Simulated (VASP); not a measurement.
Given:

```
PbO2
1.0
    5.06879     0.00000     0.00000
    0.00000     5.06879     0.00000
    0.00000     0.00000     3.45527
Pb O
2 4
Direct
  0.00000   0.00000   0.00000
  0.50000   0.50000   0.50000
  0.30778   0.30778   0.00000
  0.80778   0.19222   0.50000
  0.19222   0.80778   0.50000
  0.69222   0.69222   0.00000
```

Method: PBE GGA, VASP's PBE PAW potentials (set 64) (plane waves; VASP). Settings: 600 eV cut-off, 10×10×14 Γ-centred mesh, Gaussian smearing of 0.050 eV, potentials Pb_d O.

Unless said otherwise, spin-orbit coupling is left out, though it shifts the bands of the heavy elements here.

Each row applies one change to this cell, which was relaxed at other settings and keeps the small stress of the first row; at a fixed cut-off the stress holds a Pulay part, so it need not integrate to ΔE exactly. Stress is in GPa, positive when the cell is compressed; gaps are those on the k-mesh, and 0.00 means none is found on it. The unstrained gap of 0.03 eV is a splitting at one mesh point away from Γ and is smaller than the smearing. The bands may touch between mesh points, so it does not show that the cell is an insulator, nor does its fall to 0.00 under shear show a transition to a metal.

| change | ΔE (meV/atom) | σxx | σyy | σzz | largest shear component, with its sign (GPa) | largest force (eV/Å) | gap (eV) |
|---|---|---|---|---|---|---|---|
| none | 0.0 | 0.22 | 0.22 | -0.11 | 0.00 | 0.008 | 0.03 |
| shear strain γ_xy = +1.0 % with the ions relaxed | 0.6 | 0.24 | 0.24 | -0.09 | -1.25 | 0.003 | 0.02 |
| shear strain γ_xy = -1.0 % with the ions relaxed | 0.6 | 0.24 | 0.24 | -0.09 | 1.25 | 0.003 | 0.02 |
| shear strain γ_xy = +1.5 % with the ions relaxed | 1.3 | 0.26 | 0.26 | -0.06 | -1.87 | 0.003 | 0.01 |
| shear strain γ_xy = -1.5 % with the ions relaxed | 1.3 | 0.26 | 0.26 | -0.06 | 1.87 | 0.003 | 0.01 |
| shear strain γ_xy = +2.0 % with the ions relaxed | 2.3 | 0.29 | 0.29 | -0.03 | -2.50 | 0.003 | 0.00 |
| shear strain γ_xy = -2.0 % with the ions relaxed | 2.3 | 0.29 | 0.29 | -0.03 | 2.50 | 0.003 | 0.00 |
| shear strain γ_xy = +2.5 % with the ions relaxed | 3.6 | 0.33 | 0.33 | 0.01 | -3.12 | 0.003 | 0.00 |
| shear strain γ_xy = -2.5 % with the ions relaxed | 3.6 | 0.33 | 0.33 | 0.01 | 3.12 | 0.003 | 0.00 |
| shear strain γ_xy = +3.0 % with the ions relaxed | 5.2 | 0.38 | 0.38 | 0.06 | -3.74 | 0.003 | 0.00 |
| shear strain γ_xy = -3.0 % with the ions relaxed | 5.2 | 0.38 | 0.38 | 0.06 | 3.74 | 0.003 | 0.00 |

Failed runs are left out.

The compound is PbO2 in the rutile structure.
